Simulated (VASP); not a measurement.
Data:

```
CELL_PARAMETERS angstrom
      4.42616     0.00000     0.00000
      0.00000     8.90934     0.00000
      0.00000     0.00000     6.19456
ATOMIC_POSITIONS crystal
  Mg 0.00000 0.27410 0.98177
  Mg 0.00000 0.72590 0.98177
  Mg 0.50000 0.00000 0.48612
  Mg 0.50000 0.50000 0.54549
  Te 0.50000 0.26383 0.25086
  Te 0.50000 0.73617 0.25086
  Te 0.00000 0.00000 0.75515
  S  0.00000 0.50000 0.74797
```

Level of theory: r2SCAN meta-GGA, VASP's PBE PAW potentials (set 64) (plane waves; VASP). Run with 400 eV cut-off, 6×3×4 Γ-centred mesh, tetrahedra with Blöchl corrections, potentials Mg Te S.

Unless said otherwise, spin-orbit coupling is left out, though it shifts the bands of the heavy elements here.

Tabulate the total density of states (states/eV per cell) against energy (eV; zero at the valence-band maximum or, without a gap, the Fermi level).

```
E (eV) | DOS (states/eV)
    -9.90 | ############################## 15.0
    -9.24 |  0.00
    -8.59 |  0.00
    -7.94 |  0.00
    -7.28 |  0.00
    -6.63 |  0.00
    -5.97 |  0.00
    -5.32 |  0.00
    -4.67 |  0.00
    -4.01 |  0.01
    -3.36 | ################## 8.86
    -2.71 | ###### 3.06
    -2.05 | ############### 7.32
    -1.40 | ################ 7.90
    -0.74 | ################# 8.38
    -0.09 | # 0.33
     0.56 |  0.00
     1.22 |  0.00
     1.87 |  0.00
     2.53 |  0.02
     3.18 | ## 0.94
     3.83 | ####### 3.58
```
The table stops here because the run held only five empty bands, so states are missing higher up.
Within 2 eV below the valence-band maximum the largest weight inside VASP's projection spheres is Te p.

The structure comes from a computed database's Mg4Te3S entry (Pmm2); how it stands against other phases isn't given here. It was relaxed first.
